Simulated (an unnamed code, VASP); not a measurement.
# H2C15 (armchair C ribbon N=15 H edges) in two plane-wave programs, part 2 of 2

One calculation is typed for both programs; each brings its own data sets. How far apart do they land? The structure shown is the start of the unnamed-code relaxation below; VASP solves that cell, so the two are compared at the walk's first step.

VASP 6.6.1 and the unnamed code.

So far. Step 4 (Side by side): The forces differ by 7.0 meV/Å r.m.s., which is 3.2 % of the r.m.s. force of 0.220 eV/Å (both taken over all components).

## Step 6: VASP: single point, PBE, start cell, pair 2

Level of this step: PBE; plane waves and PAW (C, H) (VASP).

The same cell, functional, mesh and smearing now go to VASP, with its own data sets.

The input, INCAR:

```
SYSTEM = H2C15
PREC = Accurate
ENCUT = 520
EDIFF = 1E-06
NELM = 120
ISMEAR = -1
SIGMA = 0.05
LREAL = Auto
ALGO = Normal
GGA = PE
NBANDS = 88
LORBIT = 11
LWAVE = .FALSE.
LCHARG = .FALSE.
ISIF = 2
LASPH = .TRUE.
GGA_COMPAT = .FALSE.
EFERMI = MIDGAP
KPAR = 4
```

The input, POSCAR:

```
H2C15
1.0
   26.0700000000      0.0000000000      0.0000000000
    0.0000000000      7.0000000000      0.0000000000
    0.0000000000      0.0000000000      4.3719880541
C H
30 4
Direct
    0.1701356348      0.5000000000      0.0067516134
    0.2635159954      0.5000000000      0.9999168447
    0.3582099348      0.5000000000      0.9996201833
    0.4527797852      0.5000000000      0.0002530824
    0.5472202148      0.5000000000      0.0002530824
    0.6417900652      0.5000000000      0.9996201833
    0.7364840046      0.5000000000      0.9999168447
    0.8298643652      0.5000000000      0.0067516134
    0.1701356348      0.5000000000      0.3265818560
    0.2635159954      0.5000000000      0.3334166247
    0.3582099348      0.5000000000      0.3337132861
    0.4527797852      0.5000000000      0.3330803870
    0.5472202148      0.5000000000      0.3330803870
    0.6417900652      0.5000000000      0.3337132861
    0.7364840046      0.5000000000      0.3334166247
    0.8298643652      0.5000000000      0.3265818560
    0.2163228999      0.5000000000      0.4987910473
    0.3110157269      0.5000000000      0.5006033806
    0.4054125048      0.5000000000      0.5001469522
    0.5000000000      0.5000000000      0.4997498788
    0.5945874952      0.5000000000      0.5001469522
    0.6889842731      0.5000000000      0.5006033806
    0.7836771001      0.5000000000      0.4987910473
    0.2163228999      0.5000000000      0.8345424221
    0.3110157269      0.5000000000      0.8327300887
    0.4054125048      0.5000000000      0.8331865172
    0.5000000000      0.5000000000      0.8335835906
    0.5945874952      0.5000000000      0.8331865172
    0.6889842731      0.5000000000      0.8327300887
    0.7836771001      0.5000000000      0.8345424221
    0.1333906789      0.5000000000      0.4466462341
    0.8666093211      0.5000000000      0.4466462341
    0.1333906789      0.5000000000      0.8866872352
    0.8666093211      0.5000000000      0.8866872352
```

The input, KPOINTS:

```
Automatic mesh
0
Gamma
1 1 14
0 0 0
```

PAW data sets: C and H (PBE family, release 64).

Launch:

```console
$ mpirun -np 4 vasp_std
```

Numbers of over 12 decimals in the logs are rounded to 6 here.

The program printed:

```text
[... set-up lines as in an earlier step ...]
 entering main loop
       N       E                     dE             d eps       ncg     rms          rms(c)
DAV:   1     0.910420424054E+03    0.91042E+03   -0.51318E+04  1432   0.114E+03
DAV:   2    -0.164847890469E+03   -0.10753E+04   -0.10181E+04  1968   0.272E+02
DAV:   3    -0.305325886450E+03   -0.14048E+03   -0.13954E+03  1736   0.101E+02
DAV:   4    -0.309529777872E+03   -0.42039E+01   -0.41906E+01  1808   0.209E+01
[...]
DAV:  20    -0.289694923958E+03   -0.50935E-05   -0.36723E-07  1128   0.169E-03    0.369E-04
DAV:  21    -0.289694926467E+03   -0.25096E-05   -0.20976E-07  1088   0.115E-03    0.195E-04
DAV:  22    -0.289694927177E+03   -0.70943E-06   -0.54310E-08  1048   0.593E-04
   1 F= -.28969493E+03 E0= -.28969488E+03  d E =-.883577E-04
```

Parts of OUTCAR (step 6):

```text
  Total       -4.1489565      0.4181553    -33.2105334      0.0000000      0.0000000      0.0000000
  in kB       -8.3316578      0.8397115    -66.6911791      0.0000000      0.0000000      0.0000000
  external PRESSURE =     -24.7277085 kB  Pullay stress =       0.0000000 kB

 POSITION                                       TOTAL-FORCE (eV/Angst)
 -----------------------------------------------------------------------------------
      4.43544      3.50000      0.02952         0.109440      0.000000      0.582267
      6.86986      3.50000      4.37162         0.004460      0.000000      0.198508
      9.33853      3.50000      4.37033        -0.009331      0.000000      0.120755
     11.80397      3.50000      0.00111         0.008839      0.000000      0.168117
     14.26603      3.50000      0.00111        -0.008839      0.000000      0.168117
     16.73147      3.50000      4.37033         0.009331      0.000000      0.120755
     19.20014      3.50000      4.37162        -0.004460      0.000000      0.198508
     21.63456      3.50000      0.02952        -0.109440      0.000000      0.582267
      4.43544      3.50000      1.42781         0.109440      0.000000     -0.582267
      6.86986      3.50000      1.45769         0.004460      0.000000     -0.198508
      9.33853      3.50000      1.45899        -0.009331     -0.000000     -0.120755
     11.80397      3.50000      1.45622         0.008839      0.000000     -0.168117
     14.26603      3.50000      1.45622        -0.008839      0.000000     -0.168117
     16.73147      3.50000      1.45899         0.009331      0.000000     -0.120755
[...]
-----------------------------------------------------------------------------------
    total drift:                                0.000000      0.000000     -0.000001

  FREE ENERGIE OF THE ION-ELECTRON SYSTEM (eV)
  ---------------------------------------------------
  free  energy   TOTEN  =      -289.6949271766 eV

  energy  without entropy=     -289.6948388189  energy(sigma->0) =     -289.69488300

[... 1 part as in an earlier step ...]

[... 2 further parts left out ...]
[key lines of the parts left out:]
E-fermi :  -1.0607
```

## Step 7: Differences

Forces on 7 of the 34 atoms, those with the largest forces and the largest differences (eV/Å; atoms numbered as in POSCAR):

```csv
atom,"unnamed code x, y, z","VASP x, y, z"
C1,"0.131, 0.000, 0.593","0.109, 0.000, 0.582"
C7,"0.003, 0.000, 0.196","-0.004, 0.000, 0.199"
C8,"-0.131, 0.000, 0.593","-0.109, 0.000, 0.582"
C9,"0.131, 0.000, -0.593","0.109, 0.000, -0.582"
C10,"-0.003, 0.000, -0.196","0.004, 0.000, -0.199"
C15,"0.003, 0.000, -0.196","-0.004, 0.000, -0.199"
C16,"-0.131, 0.000, -0.593","-0.109, 0.000, -0.582"
```

The forces differ by 7.7 meV/Å r.m.s., which is 5.2 % of the r.m.s. force of 0.146 eV/Å (both taken over all components).

## Step 8: unnamed code: relaxation, PBE

The two programs are compared at the cell with which this relaxation starts, whose forces are those of its first step. The cell compared in this pair holds 813.49 Å³, against 797.84 Å³ for the pair before.

The structure compared here is the start of the unnamed-code relaxation; VASP solves that cell, so the two are compared at the walk's first step.

The input, input.yaml:

```yaml
crystal:
  lattice:
    - [26.07, 0.0, 0.0]
    - [0.0, 7.0, 0.0]
    - [0.0, 0.0, 4.4577133101]
  atoms:
    - { symbol: C, position: [0.170135642, 0.5, 0.006751533] }
    - { symbol: C, position: [0.263515998, 0.5, 0.999916799] }
    - { symbol: C, position: [0.358209949, 0.5, 0.999620146] }
    - { symbol: C, position: [0.452779777, 0.5, 0.000252998] }
    - { symbol: C, position: [0.547220223, 0.5, 0.000252998] }
    - { symbol: C, position: [0.641790051, 0.5, 0.999620146] }
    - { symbol: C, position: [0.736484002, 0.5, 0.999916799] }
    - { symbol: C, position: [0.829864358, 0.5, 0.006751533] }
    - { symbol: C, position: [0.170135642, 0.5, 0.3265818] }
    - { symbol: C, position: [0.263515998, 0.5, 0.333416535] }
    - { symbol: C, position: [0.358209949, 0.5, 0.333713187] }
    - { symbol: C, position: [0.452779777, 0.5, 0.333080335] }
    - { symbol: C, position: [0.547220223, 0.5, 0.333080335] }
    - { symbol: C, position: [0.641790051, 0.5, 0.333713187] }
    - { symbol: C, position: [0.736484002, 0.5, 0.333416535] }
    - { symbol: C, position: [0.829864358, 0.5, 0.3265818] }
    - { symbol: H, position: [0.133390671, 0.5, 0.446646174] }
    - { symbol: H, position: [0.866609329, 0.5, 0.446646174] }
    - { symbol: C, position: [0.216322889, 0.5, 0.498790957] }
    - { symbol: C, position: [0.311015735, 0.5, 0.500603274] }
    - { symbol: C, position: [0.405412522, 0.5, 0.500146895] }
    - { symbol: C, position: [0.5, 0.5, 0.499749841] }
    - { symbol: C, position: [0.594587478, 0.5, 0.500146895] }
    - { symbol: C, position: [0.688984265, 0.5, 0.500603274] }
    - { symbol: C, position: [0.783677111, 0.5, 0.498790957] }
    - { symbol: C, position: [0.216322889, 0.5, 0.834542376] }
    - { symbol: C, position: [0.311015735, 0.5, 0.832730059] }
    - { symbol: C, position: [0.405412522, 0.5, 0.833186438] }
    - { symbol: C, position: [0.5, 0.5, 0.833583493] }
    - { symbol: C, position: [0.594587478, 0.5, 0.833186438] }
    - { symbol: C, position: [0.688984265, 0.5, 0.832730059] }
    - { symbol: C, position: [0.783677111, 0.5, 0.834542376] }
    - { symbol: H, position: [0.133390671, 0.5, 0.886687159] }
    - { symbol: H, position: [0.866609329, 0.5, 0.886687159] }
kpoints:
  mp_grid: { grid: [1, 1, 14] }
  band_path: { path: ["Γ", Z], npoints: 90 }
scf:
  occupations: { method: fermi_dirac, width: 0.05 }
hamiltonian:
  xc: pbe
relax:
  max_steps: 40
  f_tol: 0.02
output:
  stress: true
```

Launch:

```console
$ dft run input.yaml --threads 4 --pin off --max-ram 16384MiB --backend cpu --events-out ev --progress --plain --runs-dir out
```

The program printed:

```text
[...]
Crystal: 34 atoms, lattice volume = 813.488 Å³
Basis set: ecut = 420 eV, 15895 PW (Γ), exchange–correlation on 360×96×60 points (8 copies of the dense FFT grid, shifted against one another)
Bands: 96, of which v1, the nominal top of the filled ones, is band 62 counted from 1 (61 counted from 0)
Symmetry: 8 space group operations
[...]
k-points: 8 of 14
[...]
- { symbol: C, position: [0.827489, 0.500000, 0.010548] }
[...]
- { symbol: H, position: [0.135273, 0.500000, 0.434011] }
    - { symbol: H, position: [0.864727, 0.500000, 0.434011] }
[...]
- { symbol: C, position: [0.5, 0.500000, 0.833104] }
    - { symbol: C, position: [0.594029, 0.500000, 0.832440] }
    - { symbol: C, position: [0.687851, 0.500000, 0.831982] }
    - { symbol: C, position: [0.782081, 0.500000, 0.833957] }
    - { symbol: H, position: [0.135273, 0.500000, 0.899322] }
    - { symbol: H, position: [0.864727, 0.500000, 0.899322] }
[key lines of the parts left out:]
P = ⅓ Tr σ = -3.9239 GPa (-39.239 kbar)
```

It took 2.1 min on 4 threads of Arm Neoverse V2, shared host; peak memory 4 GiB.

## Step 9: VASP: single point, PBE, start cell, pair 3

The same cell, functional, mesh and smearing now go to VASP, with its own data sets.

INCAR is that of step 6.

The input, POSCAR:

```
H2C15
1.0
   26.0700000000      0.0000000000      0.0000000000
    0.0000000000      7.0000000000      0.0000000000
    0.0000000000      0.0000000000      4.4577133101
C H
30 4
Direct
    0.1701356348      0.5000000000      0.0067515209
    0.2635159954      0.5000000000      0.9999168160
    0.3582099348      0.5000000000      0.9996201393
    0.4527797852      0.5000000000      0.0002530097
    0.5472202148      0.5000000000      0.0002530097
    0.6417900652      0.5000000000      0.9996201393
    0.7364840046      0.5000000000      0.9999168160
    0.8298643652      0.5000000000      0.0067515209
    0.1701356348      0.5000000000      0.3265818692
    0.2635159954      0.5000000000      0.3334165740
    0.3582099348      0.5000000000      0.3337132508
    0.4527797852      0.5000000000      0.3330803804
    0.5472202148      0.5000000000      0.3330803804
    0.6417900652      0.5000000000      0.3337132508
    0.7364840046      0.5000000000      0.3334165740
    0.8298643652      0.5000000000      0.3265818692
    0.2163228999      0.5000000000      0.4987909372
    0.3110157269      0.5000000000      0.5006033014
    0.4054125048      0.5000000000      0.5001469016
    0.5000000000      0.5000000000      0.4997499491
    0.5945874952      0.5000000000      0.5001469016
    0.6889842731      0.5000000000      0.5006033014
    0.7836771001      0.5000000000      0.4987909372
    0.2163228999      0.5000000000      0.8345424528
    0.3110157269      0.5000000000      0.8327300886
    0.4054125048      0.5000000000      0.8331864886
    0.5000000000      0.5000000000      0.8335834410
    0.5945874952      0.5000000000      0.8331864886
    0.6889842731      0.5000000000      0.8327300886
    0.7836771001      0.5000000000      0.8345424528
    0.1333906789      0.5000000000      0.4466462649
    0.8666093211      0.5000000000      0.4466462649
    0.1333906789      0.5000000000      0.8866871252
    0.8666093211      0.5000000000      0.8866871252
```

KPOINTS is that of step 6.

Launch:

```console
$ mpirun -np 4 vasp_std
```

The program printed:

```text
[... set-up lines as in an earlier step ...]
 entering main loop
       N       E                     dE             d eps       ncg     rms          rms(c)
DAV:   1     0.910438063291E+03    0.91044E+03   -0.50905E+04  1408   0.114E+03
DAV:   2    -0.159976370042E+03   -0.10704E+04   -0.10134E+04  2008   0.268E+02
DAV:   3    -0.302596861279E+03   -0.14262E+03   -0.14166E+03  1736   0.101E+02
DAV:   4    -0.306977964762E+03   -0.43811E+01   -0.43658E+01  1784   0.211E+01
[...]
DAV:  20    -0.288746829030E+03   -0.48259E-05   -0.37896E-07  1128   0.166E-03    0.242E-04
DAV:  21    -0.288746831001E+03   -0.19707E-05   -0.15779E-07  1096   0.898E-04    0.135E-04
DAV:  22    -0.288746831906E+03   -0.90467E-06   -0.68736E-08  1040   0.579E-04
   1 F= -.28874683E+03 E0= -.28874681E+03  d E =-.388573E-04
```

OUTCAR, selected parts (step 9):

```text
  Total       -8.8360869      0.4258279    -64.6943696      0.0000000      0.0000000      0.0000000
  in kB      -17.4028091      0.8386747   -127.4165560      0.0000000      0.0000000      0.0000000
  external PRESSURE =     -47.9935635 kB  Pullay stress =       0.0000000 kB

 POSITION                                       TOTAL-FORCE (eV/Angst)
 -----------------------------------------------------------------------------------
      4.43544      3.50000      0.03010         0.225710     -0.000000      1.021199
      6.86986      3.50000      4.45734         0.015462     -0.000000      0.287503
      9.33853      3.50000      4.45602        -0.032437      0.000000      0.150081
     11.80397      3.50000      0.00113         0.017268      0.000000      0.222383
     14.26603      3.50000      0.00113        -0.017268      0.000000      0.222383
     16.73147      3.50000      4.45602         0.032437     -0.000000      0.150081
     19.20014      3.50000      4.45734        -0.015462     -0.000000      0.287503
     21.63456      3.50000      0.03010        -0.225710      0.000000      1.021199
      4.43544      3.50000      1.45581         0.225710     -0.000000     -1.021199
      6.86986      3.50000      1.48628         0.015462     -0.000000     -0.287503
      9.33853      3.50000      1.48760        -0.032437     -0.000000     -0.150081
     11.80397      3.50000      1.48478         0.017268      0.000000     -0.222383
     14.26603      3.50000      1.48478        -0.017268      0.000000     -0.222383
     16.73147      3.50000      1.48760         0.032437     -0.000000     -0.150081
[...]
-----------------------------------------------------------------------------------
    total drift:                                0.000000      0.000000      0.000000

  FREE ENERGIE OF THE ION-ELECTRON SYSTEM (eV)
  ---------------------------------------------------
  free  energy   TOTEN  =      -288.7468319056 eV

  energy  without entropy=     -288.7467930483  energy(sigma->0) =     -288.74681248

[... 1 part as in an earlier step ...]

[... 2 further parts left out ...]
[key lines of the parts left out:]
E-fermi :  -1.1563
```

## Step 10: Comparison

Forces on 7 of the 34 atoms, those with the largest forces and the largest differences (eV/Å; atoms numbered as in POSCAR):

```csv
atom,"unnamed code x, y, z","VASP x, y, z"
C1,"0.247, 0.000, 1.035","0.226, 0.000, 1.021"
C8,"-0.247, 0.000, 1.035","-0.226, 0.000, 1.021"
C9,"0.247, 0.000, -1.035","0.226, 0.000, -1.021"
C16,"-0.247, 0.000, -1.035","-0.226, 0.000, -1.021"
H31,"0.159, 0.000, -0.323","0.142, 0.000, -0.315"
H32,"-0.159, 0.000, -0.323","-0.142, 0.000, -0.315"
H34,"-0.159, 0.000, 0.323","-0.142, 0.000, 0.315"
```

The forces differ by 7.9 meV/Å r.m.s., which is 3.2 % of the r.m.s. force of 0.245 eV/Å (both taken over all components).

## Step 11: Results

- r.m.s. force difference (single point, PBE, start cell, pair 1): 3.2 % of the r.m.s. force
- r.m.s. force difference (single point, PBE, start cell, pair 2): 7.7 meV/Å
- r.m.s. force difference (single point, PBE, start cell, pair 3): 3.2 % of the r.m.s. force

The r.m.s. force difference is 3.2 % of the r.m.s. force (single point, PBE, start cell, pair 3), beyond the 3 % picked in this series as the mark of a large difference. 7 further pairs of this series are not shown here. Such differences can come from data sets, numerical settings and the points named under the comparisons, not from the functional's error against experiment.

[Lines on the potential files, build, host, timing and source positions are cut from VASP's logs without a mark.]

[Logs are printed without paths, hosts, clocks, repeated set-up lines and the standing remarks that a program may print on its own settings, such as how far it seeks lower states.]

[Hosts, paths, dates, database ids (printed as entryN), source tags and the programs' standing remarks are cut or masked in the printed files.]

[VASP runs that did not converge can be left out without a line of their own.]
